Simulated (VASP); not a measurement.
ThP, 16 atoms in the cell. It takes space group Fm-3m (No. 225, cubic). Conventional cell: a = 5.857 Å, b = 5.857 Å, c = 5.857 Å, α = 90.00°, β = 90.00°, γ = 90.00°. Th (site symmetry m-3m) has 6 P at 2.93 Å as nearest neighbours. P (site symmetry m-3m) has 6 Th at 2.93 Å as nearest neighbours. The cell comes from a database or a generator and needn't be the stable form of this composition.

| Item | Value |
| --- | --- |
| Program | VASP 6.6.1 |
| Task | single point |
| Functional | PBE |
| Potentials or basis | VASP PAW PBE potentials, release 64 (Th, P) |
| Cutoff | 520 eV |
| k mesh | 4 × 4 × 4 |
| Occupations | gaussian, width 0.05 eV |
| Spin | no spin polarisation |
| Dipole correction | no |
| Further INCAR settings | LREAL = Auto; ALGO = Fast; EDIFF = 1e-06; NBANDS = 82 |

Potentials or basis: VASP PAW PBE potentials, release 64 (Th, P).

The run is started by

```sh
$ cat potpaw_PBE.64/Th/POTCAR potpaw_PBE.64/P/POTCAR > POTCAR
$ mpirun -np 1 vasp_std > vasp.out
```

Hardware: 1 thread of Intel(R) Xeon(R) 6975P-C (Granite Rapids) (shared host).

Question: How long does it take, and how much memory?

Answer: Wall time 24 min on 1 thread of Intel(R) Xeon(R) 6975P-C (Granite Rapids), with other jobs on the host, peak memory 0.66 GiB. Counts: scf iterations 36, k points 8.
